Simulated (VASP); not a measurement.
OSZICAR of a VASP run on Cr (bcc, two-atom cubic cell), which takes finite differences over strained cells and displaced atoms (IBRION = 6):

**OSZICAR**
```
...
DAV:   1    -0.215659280249E+02   -0.31713E+00   -0.93251E+00  6496   0.454E+01    0.461E+00
DAV:   2    -0.212474701194E+02    0.31846E+00   -0.21786E+00  6672   0.177E+01    0.876E-01
DAV:   3    -0.212450109012E+02    0.24592E-02   -0.29244E-02  7272   0.207E+00    0.524E-01
DAV:   4    -0.212540767115E+02   -0.90658E-02   -0.16649E-02  9520   0.116E+00    0.123E-01
DAV:   5    -0.212549055139E+02   -0.82880E-03   -0.17755E-03 10112   0.522E-01    0.704E-02
DAV:   6    -0.212554696661E+02   -0.56415E-03   -0.83434E-04  6792   0.351E-01    0.600E-02
DAV:   7    -0.212554858216E+02   -0.16156E-04   -0.23144E-04  6704   0.192E-01    0.156E-02
DAV:   8    -0.212555287670E+02   -0.42945E-04   -0.14776E-05  9632   0.440E-02    0.210E-03
DAV:   9    -0.212555292380E+02   -0.47101E-06   -0.34872E-07  6096   0.459E-03    0.237E-03
DAV:  10    -0.212555331045E+02   -0.38665E-05   -0.11908E-08  3176   0.990E-04    0.189E-03
DAV:  11    -0.212555343259E+02   -0.12214E-05   -0.11503E-07  3192   0.430E-03    0.200E-03
DAV:  12    -0.212555345072E+02   -0.18122E-06   -0.13767E-08  3192   0.873E-04    0.154E-03
DAV:  13    -0.212555343724E+02    0.13470E-06   -0.39367E-09  3184   0.503E-04    0.118E-03
DAV:  14    -0.212555344451E+02   -0.72627E-07   -0.17439E-09  3168   0.323E-04
   6 F= -.21255534E+02 E0= -.21255576E+02  d E =0.124196E-03
       N       E                     dE             d eps       ncg     rms          rms(c)
DAV:   1    -0.216846047981E+02   -0.42907E+00   -0.99029E+00  6448   0.436E+01    0.534E+00
DAV:   2    -0.212857935115E+02    0.39881E+00   -0.21057E+00  6640   0.183E+01    0.149E+00
DAV:   3    -0.212569490425E+02    0.28844E-01   -0.47034E-02  7728   0.246E+00    0.721E-01
DAV:   4    -0.212490216720E+02    0.79274E-02   -0.20110E-02 10472   0.112E+00    0.294E-01
DAV:   5    -0.212488410493E+02    0.18062E-03   -0.99385E-04  7544   0.444E-01    0.168E-01
DAV:   6    -0.212487939015E+02    0.47148E-04   -0.19206E-04  7944   0.188E-01    0.306E-02
DAV:   7    -0.212487934012E+02    0.50028E-06   -0.16074E-05  8424   0.472E-02    0.125E-02
DAV:   8    -0.212487930637E+02    0.33750E-06   -0.68152E-07  8296   0.767E-03    0.248E-03
DAV:   9    -0.212487930591E+02    0.45297E-08   -0.26985E-08  3168   0.198E-03
   7 F= -.21248793E+02 E0= -.21248894E+02  d E =0.301881E-03
       N       E                     dE             d eps       ncg     rms          rms(c)
DAV:   1    -0.213999473856E+02   -0.15115E+00   -0.40004E+00 16896   0.258E+01    0.287E+00
DAV:   2    -0.212739558998E+02    0.12599E+00   -0.60741E-01 17592   0.985E+00    0.884E-01
DAV:   3    -0.212617488224E+02    0.12207E-01   -0.20983E-02 21760   0.145E+00    0.360E-01
DAV:   4    -0.212593838756E+02    0.23649E-02   -0.69286E-03 27856   0.638E-01    0.175E-01
DAV:   5    -0.212593113625E+02    0.72513E-04   -0.46142E-04 20744   0.298E-01    0.701E-02
DAV:   6    -0.212593000620E+02    0.11301E-04   -0.11834E-04 17896   0.139E-01    0.159E-02
DAV:   7    -0.212592987832E+02    0.12788E-05   -0.19814E-05 22560   0.521E-02    0.898E-03
DAV:   8    -0.212592986622E+02    0.12100E-06   -0.20747E-06 22264   0.142E-02    0.294E-03
DAV:   9    -0.212592986608E+02    0.13406E-08   -0.58275E-08  9856   0.235E-03
   8 F= -.21259299E+02 E0= -.21259536E+02  d E =0.711486E-03
       N       E                     dE             d eps       ncg     rms          rms(c)
DAV:   1    -0.213788747979E+02   -0.11958E+00   -0.22867E+00 19024   0.142E+01    0.242E+00
DAV:   2    -0.212831278624E+02    0.95747E-01   -0.15659E-01 19400   0.470E+00    0.110E+00
DAV:   3    -0.212595590089E+02    0.23569E-01   -0.92611E-02 23792   0.221E+00    0.360E-01
DAV:   4    -0.212594328789E+02    0.12613E-03   -0.43517E-03 21160   0.953E-01    0.253E-01
DAV:   5    -0.212592970534E+02    0.13583E-03   -0.42541E-04 24888   0.299E-01    0.361E-02
DAV:   6    -0.212592987270E+02   -0.16736E-05   -0.14137E-05 19608   0.443E-02    0.455E-03
DAV:   7    -0.212592986947E+02    0.32331E-07   -0.17622E-06 26752   0.144E-02    0.321E-03
DAV:   8    -0.212592986598E+02    0.34875E-07   -0.11431E-07  9832   0.460E-03
   9 F= -.21259299E+02 E0= -.21259536E+02  d E =0.711519E-03
       N       E                     dE             d eps       ncg     rms          rms(c)
DAV:   1    -0.213234133089E+02   -0.64115E-01   -0.19805E+00 18016   0.139E+01    0.144E+00
DAV:   2    -0.212811508972E+02    0.42262E-01   -0.80270E-02 20904   0.355E+00    0.749E-01
DAV:   3    -0.212612028488E+02    0.19948E-01   -0.50633E-02 24400   0.159E+00    0.251E-01
DAV:   4    -0.212602605345E+02    0.94231E-03   -0.28372E-03 24384   0.726E-01    0.117E-01
DAV:   5    -0.212593150038E+02    0.94553E-03   -0.14152E-03 26480   0.326E-01    0.142E-02
DAV:   6    -0.212593048596E+02    0.10144E-04   -0.70669E-05 21344   0.106E-01    0.811E-03
DAV:   7    -0.212592987304E+02    0.61293E-05   -0.18731E-06 26144   0.113E-02    0.234E-03
DAV:   8    -0.212592987539E+02   -0.23490E-07   -0.57637E-08  9096   0.248E-03
  10 F= -.21259299E+02 E0= -.21259536E+02  d E =0.711634E-03
       N       E                     dE             d eps       ncg     rms          rms(c)
DAV:   1    -0.213791620725E+02   -0.11986E+00   -0.23226E+00 18976   0.145E+01    0.243E+00
DAV:   2    -0.212829260811E+02    0.96236E-01   -0.15932E-01 19632   0.471E+00    0.109E+00
DAV:   3    -0.212595220226E+02    0.23404E-01   -0.89498E-02 23928   0.219E+00    0.337E-01
DAV:   4    -0.212594100399E+02    0.11198E-03   -0.42096E-03 21312   0.935E-01    0.232E-01
DAV:   5    -0.212592963112E+02    0.11373E-03   -0.36032E-04 24552   0.276E-01    0.362E-02
DAV:   6    -0.212592986639E+02   -0.23527E-05   -0.14534E-05 20712   0.396E-02    0.803E-03
DAV:   7    -0.212592986847E+02   -0.20807E-07   -0.13724E-06 26120   0.105E-02    0.276E-03
DAV:   8    -0.212592986585E+02    0.26216E-07   -0.83198E-08  8624   0.372E-03
  11 F= -.21259299E+02 E0= -.21259536E+02  d E =0.711530E-03
       N       E                     dE             d eps       ncg     rms          rms(c)
DAV:   1    -0.213227034861E+02   -0.63405E-01   -0.19603E+00 18248   0.136E+01    0.143E+00
DAV:   2    -0.212812189258E+02    0.41485E-01   -0.77431E-02 20760   0.350E+00    0.743E-01
DAV:   3    -0.212611968506E+02    0.20022E-01   -0.47051E-02 24072   0.160E+00    0.241E-01
DAV:   4    -0.212602060730E+02    0.99078E-03   -0.28572E-03 24160   0.716E-01    0.111E-01
DAV:   5    -0.212593132878E+02    0.89279E-03   -0.12617E-03 26760   0.286E-01    0.178E-02
DAV:   6    -0.212593022838E+02    0.11004E-04   -0.56163E-05 21216   0.946E-02    0.956E-03
DAV:   7    -0.212592986485E+02    0.36354E-05   -0.11234E-06 24224   0.933E-03    0.236E-03
DAV:   8    -0.212592985269E+02    0.12154E-06   -0.53737E-08  8952   0.289E-03    0.888E-04
DAV:   9    -0.212592986515E+02   -0.12456E-06   -0.89961E-09  8408   0.111E-03    0.797E-05
DAV:  10    -0.212592986585E+02   -0.70104E-08   -0.36956E-09  8376   0.546E-04
  12 F= -.21259299E+02 E0= -.21259536E+02  d E =0.711602E-03
       N       E                     dE             d eps       ncg     rms          rms(c)
DAV:   1    -0.213789070908E+02   -0.11961E+00   -0.23161E+00 18720   0.146E+01    0.242E+00
DAV:   2    -0.212831149566E+02    0.95792E-01   -0.15675E-01 19368   0.470E+00    0.109E+00
DAV:   3    -0.212595395420E+02    0.23575E-01   -0.90531E-02 23760   0.220E+00    0.338E-01
DAV:   4    -0.212594151967E+02    0.12435E-03   -0.43290E-03 21536   0.948E-01    0.235E-01
DAV:   5    -0.212592966892E+02    0.11851E-03   -0.34688E-04 24912   0.270E-01    0.394E-02
DAV:   6    -0.212592986505E+02   -0.19613E-05   -0.13368E-05 20648   0.433E-02    0.637E-03
DAV:   7    -0.212592986662E+02   -0.15621E-07   -0.10910E-06 25320   0.109E-02    0.167E-03
DAV:   8    -0.212592986579E+02    0.82678E-08   -0.43539E-08  8632   0.261E-03
  13 F= -.21259299E+02 E0= -.21259536E+02  d E =0.711589E-03
       N       E                     dE             d eps       ncg     rms          rms(c)
DAV:   1    -0.212681904745E+02   -0.88918E-02   -0.24224E+00  8072   0.395E+01    0.864E-01
DAV:   2    -0.212773789477E+02   -0.91885E-02   -0.31743E-01  6376   0.712E+00    0.523E-01
DAV:   3    -0.212624049390E+02    0.14974E-01   -0.31412E-02  9368   0.193E+00    0.148E-01
DAV:   4    -0.212604157746E+02    0.19892E-02   -0.43395E-03  9792   0.558E-01    0.569E-02
DAV:   5    -0.212603347927E+02    0.80982E-04   -0.13990E-04  8016   0.207E-01    0.190E-02
DAV:   6    -0.212603301117E+02    0.46809E-05   -0.92263E-06  8112   0.374E-02    0.967E-03
DAV:   7    -0.212603265343E+02    0.35775E-05   -0.10815E-06  8232   0.226E-02    0.101E-03
DAV:   8    -0.212603268715E+02   -0.33725E-06   -0.90009E-08  3336   0.423E-03    0.395E-04
DAV:   9    -0.212603268705E+02    0.10323E-08   -0.20621E-08  3288   0.192E-03
  14 F= -.21260327E+02 E0= -.21260555E+02  d E =0.684921E-03
       N       E                     dE             d eps       ncg     rms          rms(c)
DAV:   1    -0.212102480995E+02    0.50079E-01   -0.45436E+00  8120   0.622E+01    0.394E-01
DAV:   2    -0.212600737213E+02   -0.49826E-01   -0.50543E-01  6296   0.808E+00    0.233E-01
DAV:   3    -0.212607111583E+02   -0.63744E-03   -0.13568E-02  9664   0.128E+00    0.154E-01
DAV:   4    -0.212603423894E+02    0.36877E-03   -0.12572E-03  9112   0.719E-01    0.286E-02
DAV:   5    -0.212603325222E+02    0.98672E-05   -0.13534E-04  6616   0.176E-01    0.159E-02
DAV:   6    -0.212603269524E+02    0.55698E-05   -0.19675E-05  9952   0.901E-02    0.441E-03
DAV:   7    -0.212603268621E+02    0.90306E-07   -0.17052E-06  6552   0.168E-02    0.200E-03
DAV:   8    -0.212603268393E+02    0.22777E-07   -0.12022E-07  3440   0.481E-03
  15 F= -.21260327E+02 E0= -.21260555E+02  d E =0.684909E-03
```

Problem. Which electronic solver shows in the log?

Solution. It is blocked Davidson (ALGO = Normal, or the opening steps of other solvers). The INCAR had ALGO = Normal.

Problem. How was spin treated?

Solution. Without spin polarisation: there is no mag entry.

Problem. Can the final energy be trusted as converged?

Solution. Self-consistency was reached, but the last step is a displaced geometry, so its energy isn't that of the relaxed crystal. It stopped with EDIFF = 1E-7, NELM = 100 (LDA (Ceperley-Alder, Perdew-Zunger), plane waves, VASP's LDA PAW potentials (set 64)).

The crystal is bcc Cr in its two-atom cubic cell. It was relaxed first, which changed the volume by -10 %. The run is not spin-polarised, so no magnetic state was tried, though chromium's ground state is antiferromagnetic.
